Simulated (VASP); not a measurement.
# The (1 0 0) face of Hf2Sb3Te in VASP, part 2 of 5

Aim: model the (1 0 0) face of Hf2Sb3Te by a slab and find how far its highest filled level lies below the vacuum. The start is a computed cell from the Materials Project.

VASP 6.6.1, plane waves and PAW; the level of theory is named at each step.

So far. Step 2 (The bulk reference): Energy at zero smearing: -195.45262 eV.

### 3. Surface relaxation

This step: r2SCAN with rVV10, spin-polarised, with small moments to start from; plane waves and PAW (Te, Sb, Hf) (VASP 6.6.1).

System of this step: Hf2Sb3Te. The cell holds 18 atoms: 3 Te, 9 Sb and 6 Hf. Its edges and angles: a = 3.692 Å, b = 8.751 Å, c = 28.479 Å, α = 90.0°, β = 90.0°, γ = 90.0°. It derives from Hf2Sb3Te. The (1 0 0) slab of Hf2Sb3Te, cut from the database cell. Vacuum lies along c.

The free atoms relax, while those held by selective dynamics keep their cut positions.

INCAR

```
SYSTEM = Hf2Sb3Te
PREC = Normal
ENCUT = 300
EDIFF = 1E-05
NELM = 120
ISMEAR = 0
SIGMA = 0.05
LREAL = Auto
ALGO = Normal
METAGGA = R2SCAN
LUSE_VDW = .TRUE.
IVDW_NL = 2
BPARAM = 11.95
CPARAM = 0.0093
LASPH = .TRUE.
NBANDS = 70
ISPIN = 2
MAGMOM = 0.6 0.6 0.6 0.6 0.6 0.6 0.6 0.6 0.6 0.6 0.6 0.6 0.6 0.6 0.6 0.6 0.6 0.6
LMAXMIX = 4
LORBIT = 11
LWAVE = .FALSE.
LCHARG = .FALSE.
NCORE = 4
IBRION = 2
NSW = 40
ISIF = 2
EDIFFG = -0.03
POTIM = 0.4
MAXMIX = 40
IDIPOL = 3
LDIPOL = .TRUE.
DIPOL = 0.5 0.5 0.512
```

POSCAR

```
Hf2Sb3Te
1.0
    3.6922890000      0.0000000000      0.0000000000
    0.0000000000      8.7512272489      0.0000000000
    0.0000000000      0.0000000000     28.4786970261
Te Sb Hf
3 9 6
Selective dynamics
Direct
    0.0000000000      0.8713238300      0.2633547500  F F F
    0.5000000000      0.5754243400      0.4269952300  F F F
    0.0000000000      0.2795248500      0.5906357200  T T T
    0.0000000000      0.5333781200      0.3237578900  F F F
    0.5000000000      0.1472879900      0.3411047600  F F F
    0.0000000000      0.9660091400      0.4093642800  F F F
    0.5000000000      0.2374786200      0.4873983700  F F F
    0.0000000000      0.8513885000      0.5047452500  T T T
    0.5000000000      0.6701096500      0.5730047700  T T T
    0.0000000000      0.9415791300      0.6510388600  T T T
    0.5000000000      0.5554890100      0.6683857300  T T T
    0.0000000000      0.3742101600      0.7366452500  T T T
    0.5000000000      0.8017334300      0.3441113300  F F F
    0.0000000000      0.3130736200      0.4063704800  F F F
    0.0000000000      0.5058339400      0.5077518100  T T T
    0.5000000000      0.0171741300      0.5700109600  T T T
    0.5000000000      0.2099344500      0.6713923000  T T T
    0.0000000000      0.7212746400      0.7336514500  T T T
```

KPOINTS

```
Automatic mesh
0
Gamma
4 2 1
0 0 0
```

Potentials, in the order of the species: Te, Sb and Hf (PBE family, release 64).

The run is started by

```sh
mpirun -np 4 vasp_std
```

What it wrote:

```text
[banner, memory and clock lines left out]
running    4 mpi-ranks, on    1 nodes
[...]
[... a notice as in an earlier step ...]

 [... a notice as in an earlier step ...]

 LDA part: xc-table for (None), standard interpolation
 POSCAR, INCAR and KPOINTS ok, starting setup
[...]
entering main loop
       N       E                     dE             d eps       ncg     rms          rms(c)
Total rVV10 correction in eV:      2.9639088   165.2780634
DAV:   1    -0.144926944380E+03   -0.14493E+03   -0.20668E+04  1696   0.610E+02
DAV:   2    -0.543619985339E+03   -0.39869E+03   -0.37706E+03  2176   0.142E+02
DAV:   3    -0.584893721061E+03   -0.41274E+02   -0.39987E+02  2120   0.471E+01
DAV:   4    -0.587106095611E+03   -0.22124E+01   -0.21946E+01  2480   0.111E+01
DAV:   5    -0.587174519691E+03   -0.68424E-01   -0.68329E-01  2616   0.213E+00    0.225E+01
Total rVV10 correction in eV:      2.9153626   165.3260616
DAV:   6    -0.646679412697E+03   -0.59505E+02   -0.23764E+02  2880   0.324E+01    0.284E+01
Total rVV10 correction in eV:      2.9131996   165.3313641
DAV:   7    -0.587051834495E+03    0.59628E+02   -0.50080E+02  2788   0.448E+01    0.234E+01
Total rVV10 correction in eV:      2.8754803   165.3789716
DAV:   8    -0.584757736094E+03    0.22941E+01   -0.11016E+02  2248   0.199E+01    0.136E+01
Total rVV10 correction in eV:      2.8352192   165.5026598
DAV:   9    -0.578648030299E+03    0.61097E+01   -0.20265E+01  2280   0.102E+01    0.737E+00
Total rVV10 correction in eV:      2.8276506   165.5048150
DAV:  10    -0.645162089605E+03   -0.66514E+02   -0.11489E+01  2296   0.534E+00    0.296E+01
Total rVV10 correction in eV:      2.8632782   165.8203764
DAV:  11    -0.577334694270E+03    0.67827E+02   -0.23905E+03  1808   0.407E+01    0.586E+00
Total rVV10 correction in eV:      2.8420493   165.5261410
DAV:  12    -0.578302604511E+03   -0.96791E+00   -0.12220E+00  2146   0.285E+00    0.477E+00
Total rVV10 correction in eV:      2.8428800   165.4471047
DAV:  13    -0.578302153683E+03    0.45083E-03   -0.54324E-01  2112   0.204E+00    0.394E+00
Total rVV10 correction in eV:      2.8548937   165.3681517
DAV:  14    -0.578643526864E+03   -0.34137E+00   -0.98285E-01  2088   0.227E+00    0.250E+00
Total rVV10 correction in eV:      2.8714094   165.3235856
DAV:  15    -0.578993698220E+03   -0.35017E+00   -0.17574E+00  2112   0.258E+00    0.279E+00
Total rVV10 correction in eV:      2.8740257   165.3189267
DAV:  16    -0.579068966970E+03   -0.75269E-01   -0.23511E-01  2026   0.121E+00    0.224E+00
Total rVV10 correction in eV:      2.8796745   165.3124335
DAV:  17    -0.579172937798E+03   -0.10397E+00   -0.16771E-01  2040   0.754E-01    0.233E+00
Total rVV10 correction in eV:      2.8835530   165.3122781
DAV:  18    -0.579153809049E+03    0.19129E-01   -0.19604E-01  1882   0.919E-01    0.200E+00
[...]
DAV:  75    -0.579383121444E+03   -0.69922E-04   -0.18305E-04  1692   0.426E-02    0.427E-02
Total rVV10 correction in eV:      2.8959536   165.2786202
DAV:  76    -0.579383105506E+03    0.15938E-04   -0.17291E-04  1780   0.368E-02    0.295E-02
Total rVV10 correction in eV:      2.8960229   165.2786319
DAV:  77    -0.579383155298E+03   -0.49792E-04   -0.12362E-04  1628   0.339E-02    0.235E-02
Total rVV10 correction in eV:      2.8961266   165.2786431
DAV:  78    -0.579383242782E+03   -0.87484E-04   -0.86714E-05  1596   0.337E-02    0.210E-02
Total rVV10 correction in eV:      2.8962226   165.2785691
DAV:  79    -0.579383297772E+03   -0.54990E-04   -0.61932E-05  1616   0.309E-02    0.199E-02
Total rVV10 correction in eV:      2.8962919   165.2784127
DAV:  80    -0.579383390780E+03   -0.93008E-04   -0.49641E-05  1756   0.261E-02    0.198E-02
Total rVV10 correction in eV:      2.8962823   165.2786060
DAV:  81    -0.579383636829E+03   -0.24605E-03   -0.59128E-05  1638   0.236E-02    0.185E-02
Total rVV10 correction in eV:      2.8963358   165.2785674
DAV:  82    -0.579383486686E+03    0.15014E-03   -0.25312E-05  1472   0.195E-02    0.159E-02
Total rVV10 correction in eV:      2.8963731   165.2784372
DAV:  83    -0.579383459311E+03    0.27375E-04   -0.18882E-05  1624   0.150E-02    0.139E-02
Total rVV10 correction in eV:      2.8963849   165.2783123
DAV:  84    -0.579383446137E+03    0.13175E-04   -0.12591E-05  1608   0.131E-02    0.120E-02
Total rVV10 correction in eV:      2.8963813   165.2782118
DAV:  85    -0.579383454990E+03   -0.88530E-05   -0.99132E-06  1540   0.116E-02
Total rVV10 correction in eV:      2.8963836   165.2780611
Total rVV10 correction in eV:      2.8963175   165.2784018
   1 F= -.57938345E+03 E0= -.57937778E+03  d E =-.579383E+03  mag=     2.0431
[... from here on, the cycles between the ionic steps are left out ...]
   2 F= -.57959190E+03 E0= -.57958697E+03  d E =-.208442E+00  mag=     2.0250
   3 F= -.57972255E+03 E0= -.57971877E+03  d E =-.339097E+00  mag=     2.3373
   4 F= -.57972295E+03 E0= -.57971927E+03  d E =-.339494E+00  mag=     2.3477
   5 F= -.57976921E+03 E0= -.57976568E+03  d E =-.462576E-01  mag=     2.3814
   6 F= -.57982886E+03 E0= -.57982528E+03  d E =-.105913E+00  mag=     2.4608
   7 F= -.57985949E+03 E0= -.57985614E+03  d E =-.306292E-01  mag=     2.4766
   8 F= -.57986160E+03 E0= -.57985830E+03  d E =-.327390E-01  mag=     2.4811
   9 F= -.57987046E+03 E0= -.57986704E+03  d E =-.885683E-02  mag=     2.4855
  10 F= -.57987233E+03 E0= -.57986867E+03  d E =-.107320E-01  mag=     2.4849
  11 F= -.57987764E+03 E0= -.57987344E+03  d E =-.530581E-02  mag=     2.4863
  12 F= -.57987841E+03 E0= -.57987377E+03  d E =-.607285E-02  mag=     2.4778
  13 F= -.57988134E+03 E0= -.57987654E+03  d E =-.293157E-02  mag=     2.4643
  14 F= -.57988166E+03 E0= -.57987685E+03  d E =-.325601E-02  mag=     2.4484
  15 F= -.57988399E+03 E0= -.57987918E+03  d E =-.233181E-02  mag=     2.4268
  16 F= -.57988398E+03 E0= -.57987919E+03  d E =-.231327E-02  mag=     2.4101
  17 F= -.57988423E+03 E0= -.57987943E+03  d E =-.256749E-02  mag=     2.4187
  18 F= -.57988666E+03 E0= -.57988200E+03  d E =-.242775E-02  mag=     2.4050
[...]
hard stop encountered!  aborting job ...
[...]
|     The electronic self-consistency was not achieved in the given           |
[...]
soft stop encountered!  aborting job ...
  19 F= -.57988568E+03 E0= -.57988112E+03  d E =-.911610E-02  mag=     2.3960
 deleting file STOPCAR
```

It took 57 min on 4 MPI ranks of Intel Xeon Platinum 8259CL at 2.50GHz (Skylake/Cascade Lake), shared host; peak memory 1.3 GiB.

Step by step:

```csv
step,energy less that of the first step (eV),largest force (eV/Å)
1,0.0000,1.8830
2,-0.2084,1.3278
3,-0.3391,0.6363
4,-0.3395,0.6977
5,-0.3858,0.5808
6,-0.4454,0.4889
7,-0.4760,0.2419
8,-0.4781,0.2370
9,-0.4870,0.1180
10,-0.4889,0.1676
11,-0.4942,0.0703
12,-0.4950,0.1069
13,-0.4979,0.0797
14,-0.4982,0.0843
15,-0.5005,0.0756
16,-0.5005,0.1176
17,-0.5008,0.0939
18,-0.5032,0.0819
```

The atoms that moved most (Å):

```csv
atom,dx,dy,dz,length
Hf18,0.000,-0.237,-0.402,0.467
Sb11,0.000,-0.058,-0.211,0.219
Sb10,0.000,0.099,0.113,0.150
Sb9,0.000,0.033,-0.140,0.144
Hf17,0.000,0.096,-0.090,0.132
Sb12,0.000,-0.074,0.042,0.085
Hf15,0.000,0.020,-0.050,0.054
Te3,0.000,-0.001,-0.053,0.053
```

The relaxed structure:

```xyz
18
Lattice="3.6923 0.0000 0.0000 0.0000 8.7512 0.0000 0.0000 0.0000 28.4787" Properties=species:S:1:pos:R:3
Te    0.0000    7.6252    7.5000
Te    1.8461    5.0357   12.1603
Te    0.0000    2.4450   16.7679
Sb    0.0000    4.6677    9.2202
Sb    1.8461    1.2890    9.7142
Sb    0.0000    8.4538   11.6582
Sb    1.8461    2.0782   13.8805
Sb    0.0000    7.4943   14.4002
Sb    1.8461    5.8973   16.1786
Sb    0.0000    8.3392   18.6537
Sb    1.8461    4.8034   18.8240
Sb    0.0000    3.2009   21.0211
Hf    1.8461    7.0162    9.7998
Hf    0.0000    2.7398   11.5729
Hf    0.0000    4.4466   14.4099
Hf    1.8461    0.1764   16.2425
Hf    1.8461    1.9329   19.0300
Hf    0.0000    6.0753   20.4911
```

The stop cut the electronic loop of the last step short, so that step is set aside; the step before it may be unsound too where the loop had begun to diverge.

The run met its time limit with a largest force of 0.08 eV/Å at its last finished step, short of the threshold.

(Part 2 of 5 ends here.)

[Lines on the potential files, build, host, timing and source positions are cut from VASP's logs without a mark.]

[Logs are printed without paths, hosts, clocks, repeated set-up lines and the standing remarks that a program may print on its own settings, such as how far it seeks lower states.]

[Hosts, paths, dates, database ids (printed as entryN), source tags and the programs' standing remarks are cut or masked in the printed files.]

[In band tables of VASP the shares of atoms and orbitals are scaled to a sum of 1 inside the atoms' spheres.]

[Runs that stopped without an error message from VASP are left out.]
